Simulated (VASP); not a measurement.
Level of theory: PBEsol GGA, VASP's PBE PAW potentials (set 64) (plane waves; VASP 6.6.1). For the alloy's cell: Settings: 400 eV cut-off, 10×10×3 Γ-centred mesh, tetrahedra with Blöchl corrections, potentials Ga_d Sb As.

| end member | E (eV/atom) | V (Å³/atom) | gap (eV) |
|---|---|---|---|
| GaAs (zinc blende) | -4.5444 | 22.63 | 0.44 |
| GaSb (zinc blende) | -4.0769 | 28.50 | 0.02 |

An ordered cell with a fraction 0.75 of the second end member relaxes to

```xyz
8
Lattice="0.0000 3.0012 3.0012 3.0012 0.0000 3.0012 12.0011 12.0011 0.0038" Properties=species:S:1:pos:R:3 pbc="T T T"
Ga    11.9154    11.9154     0.0895
Ga     2.9683     2.9683     0.0329
Ga     9.0280     9.0280     5.9781
Ga    12.0893    12.0893     5.9180
Sb     1.4466     1.4466     1.5546
Sb     4.5028     4.5028     1.4997
Sb     7.5576     7.5576     1.4461
As    10.5004    10.5004     1.5045
```

Unless said otherwise, spin-orbit coupling is left out, though it shifts the bands of the heavy elements here.

Problem. Estimate the mixing energy, the deviation from a linear volume and the gap.

Solution. Its energy is -4.1695 eV/atom, so the mixing energy is 24 meV/atom. The volume of 27.02 Å³/atom lies -0.0 % from the linear mean. The cell is without a gap at this level.
